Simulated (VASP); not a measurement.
Method: PBE GGA with D3 dispersion (Becke-Johnson damping), VASP's PBE PAW potentials (set 64) (plane waves; VASP).

Input for VASP

File KPOINTS:
```
K-points
0
gamma
4 4 1
0 0 0
```

### POSCAR
```
C on Ir
1
    7.3799990000     0.0000000000     0.0000000000
   -3.6900000000     6.3912670000     0.0000000000
    0.0000000000     0.0000000000    24.5510750000
Ir C
28 18
Direct
  0.0000000000   0.0000000000   0.3088608783
  0.2380748979   0.0476645363   0.3966131116
  0.1910553976   0.2388337130   0.4840901685
  0.0000000000   0.0000000000   0.5709857622
  0.1429532223   0.4287450368   0.3087777960
  0.3809830985   0.4763551498   0.3965683448
  0.3333330000   0.6666670000   0.4839089219
  0.1453483975   0.4290050369   0.5718327012
  0.2857918145   0.8570467777   0.3087777960
  0.5236448502   0.9046279488   0.3965683448
  0.4761690277   0.0950905628   0.4842085840
  0.2836566394   0.8546516025   0.5718327012
  0.4288518347   0.2858164573   0.3088599465
  0.6666670000   0.3333330000   0.3966203393
  0.6189215351   0.5238309723   0.4842085840
  0.4288267171   0.2841496111   0.5718380293
  0.5712549632   0.7142081855   0.3087777960
  0.8095896383   0.7619251021   0.3966131116
  0.7611662870   0.9522216847   0.4840901685
  0.5709949631   0.7163433606   0.5718327012
  0.7141835427   0.1430353774   0.3088599465
  0.9523354637   0.1904103617   0.3966131116
  0.9049094372   0.3810784649   0.4842085840
  0.7158503889   0.1446771060   0.5718380293
  0.8569646226   0.5711481653   0.3088599465
  0.0953720512   0.6190169015   0.3965683448
  0.0477783153   0.8089446024   0.4840901685
  0.8553228940   0.5711732829   0.5718380293
  0.2215814676   0.1110230046   0.6964525783
  0.1105757145   0.2215293457   0.6964419072
  0.2217609961   0.4438397241   0.6948581594
  0.1108797754   0.5555104525   0.6950210182
  0.2220787280   0.7782390039   0.6948581594
  0.1109536312   0.8894242855   0.6964419072
  0.5554152850   0.1109955693   0.6951553062
  0.4438843711   0.2220784080   0.6950097147
  0.5555812843   0.4445847150   0.6951553062
  0.4444895475   0.5553703230   0.6950210182
  0.5561602759   0.7779212720   0.6948581594
  0.4446296770   0.8891202246   0.6950210182
  0.8889769954   0.1105584629   0.6964525783
  0.7779215920   0.2218059631   0.6950097147
  0.8890044307   0.4444187157   0.6951553062
  0.7781940369   0.5561156289   0.6950097147
  0.8894415371   0.7784185324   0.6964525783
  0.7784706543   0.8890463688   0.6964419072
```

### INCAR
```
SYSTEM = C on Ir
PREC = Normal
ENCUT = 450
EDIFF = 1E-6
NELM = 100
ALGO = Normal
LREAL = Auto
LASPH = .TRUE.
ISMEAR = 1
SIGMA = 0.1
GGA = PE
IVDW = 12
LMAXMIX = 6
LWAVE = .FALSE.
LCHARG = .FALSE.
NELMIN = 4
LDIPOL = .TRUE.
IDIPOL = 3
DIPOL = 0.5 0.5 0.5
SYMPREC = 1E-4
LVHAR = .TRUE.
LORBIT = 11
```

POTCAR, in this order: Ir C (PBE.64 set). Program: vasp_std. Read from the step before: WAVECAR.

The resulting files:

**OUTCAR**
```
 ion  position               nearest neighbor table
   1  0.000  0.000  0.309-   2 2.69  18 2.69  22 2.69  17 2.79   9 2.79   5 2.79  13 2.79  21 2.79
                            25 2.79
   2  0.238  0.048  0.397-   3 2.69  27 2.69  11 2.69   1 2.69  13 2.69   9 2.69  18 2.79  22 2.79
                            10 2.79  14 2.79  26 2.79   6 2.79
   3  0.191  0.239  0.484-   4 2.68   8 2.68   6 2.68   2 2.69  22 2.69  16 2.69  15 2.78   7 2.79
                            23 2.79  11 2.79  19 2.80  27 2.80
   4  0.000  0.000  0.571-  19 2.68   3 2.68  27 2.68  16 2.79  24 2.79  28 2.79  20 2.79  12 2.79
                             8 2.79
   5  0.143  0.429  0.309-  26 2.69   6 2.69  22 2.69  17 2.79   9 2.79  25 2.79   1 2.79  21 2.79
                            13 2.79
   6  0.381  0.476  0.397-   7 2.68   3 2.68  15 2.69  17 2.69  13 2.69   5 2.69  26 2.79  10 2.79
                            18 2.79  14 2.79  22 2.79   2 2.79
   7  0.333  0.667  0.484-  26 2.68  10 2.68   6 2.68  12 2.69   8 2.69  20 2.69  27 2.79  19 2.79
                             3 2.79  11 2.79  23 2.79  15 2.79
   8  0.145  0.429  0.572-   3 2.68   7 2.69  23 2.70  20 2.78  12 2.78  16 2.78   4 2.79  24 2.79
                            28 2.82
   9  0.286  0.857  0.309-  10 2.69  26 2.69   2 2.69  17 2.79   5 2.79  21 2.79   1 2.79  13 2.79
                            25 2.79
  10  0.524  0.905  0.397-   7 2.68  19 2.68  11 2.69   9 2.69  21 2.69  17 2.69  26 2.79   6 2.79
                             2 2.79  14 2.79  18 2.79  22 2.79
  11  0.476  0.095  0.484-  16 2.68   2 2.69  14 2.69  10 2.69  24 2.69  12 2.70  19 2.78   7 2.79
                            27 2.79   3 2.79  23 2.79  15 2.79
  12  0.284  0.855  0.572-  27 2.68   7 2.69  11 2.70  20 2.78   8 2.78  28 2.78   4 2.79  16 2.79
                            24 2.82
  13  0.429  0.286  0.309-  14 2.69   6 2.69   2 2.69  25 2.79  21 2.79  17 2.79   9 2.79   5 2.79
                             1 2.79
  14  0.667  0.333  0.397-  23 2.69  11 2.69  15 2.69  21 2.69  25 2.69  13 2.69  22 2.79   2 2.79
                            18 2.79  10 2.79  26 2.79   6 2.79
  15  0.619  0.524  0.484-  28 2.68  18 2.69  14 2.69   6 2.69  16 2.69  20 2.70   3 2.78   7 2.79
                            19 2.79  27 2.79  23 2.79  11 2.79
  16  0.429  0.284  0.572-  11 2.68  15 2.69   3 2.69  28 2.78  24 2.78   8 2.78   4 2.79  12 2.79
                            20 2.82
  17  0.571  0.714  0.309-   6 2.69  10 2.69  18 2.69   5 2.79   9 2.79  13 2.79   1 2.79  25 2.79
                            21 2.79
  18  0.810  0.762  0.397-  27 2.69  19 2.69  15 2.69   1 2.69  25 2.69  17 2.69   2 2.79  22 2.79
                             6 2.79  14 2.79  10 2.79  26 2.79
  19  0.761  0.952  0.484-   4 2.68  20 2.68  10 2.68  22 2.69  18 2.69  24 2.69  11 2.78   7 2.79
                            15 2.79  23 2.79   3 2.80  27 2.80
  20  0.571  0.716  0.572-  19 2.68   7 2.69  15 2.70   8 2.78  12 2.78  24 2.78   4 2.79  28 2.79
                            16 2.82
  21  0.714  0.143  0.309-  14 2.69  10 2.69  22 2.69  13 2.79  25 2.79   9 2.79   5 2.79  17 2.79
                             1 2.79
  22  0.952  0.190  0.397-  19 2.69   3 2.69  23 2.69   1 2.69  21 2.69   5 2.69   2 2.79  18 2.79
                            26 2.79  14 2.79   6 2.79  10 2.79
  23  0.905  0.381  0.484-  24 2.68  22 2.69  14 2.69  26 2.69  28 2.69   8 2.70  27 2.78   7 2.79
                             3 2.79  19 2.79  11 2.79  15 2.79
  24  0.716  0.145  0.572-  23 2.68  11 2.69  19 2.69  16 2.78  28 2.78  20 2.78   4 2.79   8 2.79
                            12 2.82
  25  0.857  0.571  0.309-  14 2.69  26 2.69  18 2.69  13 2.79  21 2.79   5 2.79  17 2.79   9 2.79
                             1 2.79
  26  0.095  0.619  0.397-   7 2.68  27 2.68  23 2.69   5 2.69  25 2.69   9 2.69  10 2.79   6 2.79
                            22 2.79  14 2.79   2 2.79  18 2.79
  27  0.048  0.809  0.484-   4 2.68  12 2.68  26 2.68  18 2.69   2 2.69  28 2.69  23 2.78   7 2.79
                            11 2.79  15 2.79  19 2.80   3 2.80
  28  0.855  0.571  0.572-  15 2.68  23 2.69  27 2.69  16 2.78  24 2.78  12 2.78   4 2.79  20 2.79
                             8 2.82
  29  0.222  0.111  0.696-  30 1.42  34 1.42  36 1.42
  30  0.111  0.222  0.696-  29 1.42  41 1.42  31 1.42
  31  0.222  0.444  0.695-  30 1.42  32 1.42  38 1.42
  32  0.111  0.556  0.695-  43 1.42  31 1.42  33 1.42
  33  0.222  0.778  0.695-  34 1.42  40 1.42  32 1.42
  34  0.111  0.889  0.696-  45 1.42  29 1.42  33 1.42
  35  0.555  0.111  0.695-  40 1.42  42 1.42  36 1.42
  36  0.444  0.222  0.695-  29 1.42  37 1.42  35 1.42
  37  0.556  0.445  0.695-  38 1.42  36 1.42  44 1.42
  38  0.444  0.555  0.695-  37 1.42  39 1.42  31 1.42
  39  0.556  0.778  0.695-  46 1.42  38 1.42  40 1.42
  40  0.445  0.889  0.695-  35 1.42  33 1.42  39 1.42
  41  0.889  0.111  0.696-  46 1.42  30 1.42  42 1.42
  42  0.778  0.222  0.695-  41 1.42  35 1.42  43 1.42
  43  0.889  0.444  0.695-  32 1.42  44 1.42  42 1.42
  44  0.778  0.556  0.695-  45 1.42  43 1.42  37 1.42
  45  0.889  0.778  0.696-  34 1.42  46 1.42  44 1.42
  46  0.778  0.889  0.696-  41 1.42  45 1.42  39 1.42
...
```

OSZICAR:
```
       N       E                     dE             d eps       ncg     rms          rms(c)
DAV:   1    -0.398869932403E+03   -0.39887E+03   -0.12299E-01  2992   0.146E+00    0.242E+00
DAV:   2    -0.413926801381E+03   -0.15057E+02   -0.14874E+01  2992   0.235E+01    0.370E+01
DAV:   3    -0.398738797044E+03    0.15188E+02   -0.96450E+00  2920   0.203E+01    0.209E+00
DAV:   4    -0.398812064066E+03   -0.73267E-01   -0.11822E+00  2248   0.229E+00    0.119E+00
DAV:   5    -0.398802277926E+03    0.97861E-02   -0.64100E-02  2230   0.121E+00    0.311E-01
DAV:   6    -0.398802434778E+03   -0.15685E-03   -0.80445E-03  2088   0.360E-01    0.213E-01
DAV:   7    -0.398802057633E+03    0.37715E-03   -0.14060E-03  2278   0.188E-01    0.123E-01
DAV:   8    -0.398802050992E+03    0.66404E-05   -0.27340E-04  2384   0.666E-02    0.132E-01
DAV:   9    -0.398802064974E+03   -0.13982E-04   -0.10036E-04  2320   0.452E-02    0.125E-01
DAV:  10    -0.398802006332E+03    0.58642E-04   -0.52348E-04  2464   0.987E-02    0.591E-02
DAV:  11    -0.398801984345E+03    0.21987E-04   -0.11964E-04  2438   0.527E-02    0.353E-02
DAV:  12    -0.398801973602E+03    0.10743E-04   -0.46712E-05  2536   0.318E-02    0.265E-02
DAV:  13    -0.398801974144E+03   -0.54185E-06   -0.69762E-06  1776   0.107E-02
   1 F= -.41710559E+03 E0= -.41710253E+03  d E =-.915895E-02
```

**OUTCAR**
```
------------------------ aborting loop because EDIFF is reached ----------------------------------------
 Edisp (eV)  -18.30361
  FORCE on cell =-STRESS in cart. coord.  units (eV):
  Direction    XX          YY          ZZ          XY          YZ          ZX
  --------------------------------------------------------------------------------------
  Total     -61.36778   -61.36779     7.94087     0.00000     0.00000     0.00000
  in kB     -84.90578   -84.90579    10.98664     0.00001     0.00000     0.00000
  external pressure =      -52.94 kB  Pullay stress =        0.00 kB
  volume of cell :     1158.01
      direct lattice vectors                 reciprocal lattice vectors
     7.379999000  0.000000000  0.000000000     0.135501373  0.078231760  0.000000000
    -3.690000000  6.391267000  0.000000000     0.000000000  0.156463499  0.000000000
     0.000000000  0.000000000 24.551075000     0.000000000  0.000000000  0.040731414
 POSITION                                       TOTAL-FORCE (eV/Angst)
 -----------------------------------------------------------------------------------
      0.00000      0.00000      7.58287        -0.000000      0.000000     -0.054125
      1.58111      0.30464      9.73728        -0.001621      0.006120     -0.071903
      0.52869      1.52645     11.88493         0.000786     -0.012294      0.020577
      0.00000      0.00000     14.01831        -0.000000     -0.000000     -0.021188
     -0.52707      2.74022      7.58083        -0.002349     -0.006283     -0.073239
      1.05390      3.04451      9.73618        -0.001292     -0.000137     -0.094431
     -0.00000      4.26085     11.88048        -0.000000      0.000000      0.005980
     -0.51036      2.74189     14.03911        -0.009642     -0.019181     -0.043005
     -1.05336      5.47761      7.58083        -0.004267      0.005175     -0.073239
      0.52642      5.78172      9.73618         0.000764     -0.001050     -0.094431
      3.16324      0.60775     11.88784        -0.000158      0.001258      0.011705
     -1.06028      5.46231     14.03911        -0.011790      0.017941     -0.043005
      2.11026      1.82673      7.58284        -0.000331      0.003724     -0.068712
      3.69000      2.13042      9.73746        -0.000000      0.000000     -0.074634
      2.63470      3.34794     11.88784         0.001168     -0.000492      0.011705
      2.11623      1.81608     14.03924        -0.025834      0.007226     -0.047455
      1.58043      4.56470      7.58083         0.006615      0.001107     -0.073239
      3.16327      4.86967      9.73728         0.006110     -0.001656     -0.071903
      2.10371      6.08590     11.88493         0.010254      0.006828      0.020577
      1.57064      4.57834     14.03911         0.021432      0.001240     -0.043005
      4.74287      0.91418      7.58284        -0.003059     -0.002149     -0.068712
      6.32562      1.21696      9.73728        -0.004490     -0.004463     -0.071903
      5.27205      2.43557     11.88784        -0.001010     -0.000766      0.011705
      4.74912      0.92467     14.03924         0.006659     -0.025986     -0.047455
      4.21686      3.65036      7.58284         0.003391     -0.001575     -0.068712
     -1.58033      3.95630      9.73618         0.000527      0.001187     -0.094431
     -2.63240      5.17018     11.88493        -0.011040      0.005466      0.020577
      4.20465      3.65052     14.03924         0.019175      0.018760     -0.047455
      1.22560      0.70958     17.09866         0.051808      0.024006      0.108850
     -0.00139      1.41585     17.09840         0.006358      0.080565      0.109442
     -0.00117      2.83670     17.05951         0.002382      0.093037      0.029353
     -1.23154      3.55042     17.06351        -0.010979     -0.008097      0.064637
     -1.23276      4.97393     17.05951         0.079381     -0.048581      0.029353
     -2.46314      5.68455     17.09840         0.066592     -0.045789      0.109442
      3.68939      0.70940     17.06681         0.001027     -0.031118      0.068891
      2.45640      1.41936     17.06324         0.093284      0.049836      0.033278
      2.45967      2.84146     17.06681        -0.027462      0.014670      0.068891
      1.23102      3.54952     17.06351         0.012502     -0.005460      0.064637
      1.23393      4.97190     17.05951        -0.081763     -0.044455      0.029353
      0.00051      5.68260     17.06351        -0.001523      0.013557      0.064637
      6.15269      0.70661     17.09866        -0.046694      0.032865      0.108850
      4.92260      1.41762     17.06324        -0.089802      0.055868      0.033278
      4.92095      2.84040     17.06681         0.026435      0.016448      0.068891
      3.69100      3.55428     17.06324        -0.003483     -0.105705      0.033278
      3.69171      4.97508     17.09866        -0.005115     -0.056870      0.108850
      2.46453      5.68213     17.09840        -0.072951     -0.034776      0.109442
 -----------------------------------------------------------------------------------
    total drift:                               -0.000000     -0.000002      0.041478
  FREE ENERGIE OF THE ION-ELECTRON SYSTEM (eV)
  ---------------------------------------------------
  free  energy   TOTEN  =      -417.1055879369 eV

  energy  without entropy=     -417.0964289850  energy(sigma->0) =     -417.10253495

 total charge

# of ion       s       p       d       tot
------------------------------------------
    1        0.647   0.522   6.884   8.053
    2        0.655   0.702   6.924   8.281
    3        0.656   0.706   6.924   8.286
    4        0.651   0.526   6.927   8.104
    5        0.647   0.522   6.885   8.054
    6        0.655   0.704   6.925   8.284
    7        0.656   0.707   6.927   8.290
    8        0.647   0.528   6.916   8.091
    9        0.647   0.522   6.885   8.054
   10        0.655   0.704   6.925   8.284
   11        0.655   0.703   6.923   8.281
   12        0.647   0.528   6.916   8.091
   13        0.647   0.523   6.885   8.055
   14        0.655   0.703   6.923   8.280
   15        0.655   0.703   6.923   8.281
   16        0.647   0.527   6.916   8.090
   17        0.647   0.522   6.885   8.054
   18        0.655   0.702   6.924   8.281
   19        0.656   0.706   6.924   8.286
   20        0.647   0.528   6.916   8.091
   21        0.647   0.523   6.885   8.055
   22        0.655   0.702   6.924   8.281
   23        0.655   0.703   6.923   8.281
   24        0.647   0.527   6.916   8.090
   25        0.647   0.523   6.885   8.055
   26        0.655   0.704   6.925   8.284
   27        0.656   0.706   6.924   8.286
   28        0.647   0.527   6.916   8.090
   29        0.868   1.798   0.000   2.666
   30        0.868   1.798   0.000   2.666
   31        0.866   1.787   0.000   2.653
   32        0.867   1.789   0.000   2.656
   33        0.866   1.787   0.000   2.653
   34        0.868   1.798   0.000   2.666
   35        0.867   1.790   0.000   2.657
   36        0.867   1.788   0.000   2.654
   37        0.867   1.790   0.000   2.657
...
```
(Selected blocks of OUTCAR.)

This is a static run: the atoms and the cell were held fixed, and the forces left show that the geometry is not fully relaxed.  At this cut-off the stress carries a Pulay error, which pulls relaxed volumes low.

The cell is a stack of graphene and an iridium slab on one in-plane lattice, that of graphene. The iridium is stretched to fit it, which is the main cause of the large in-plane stress.
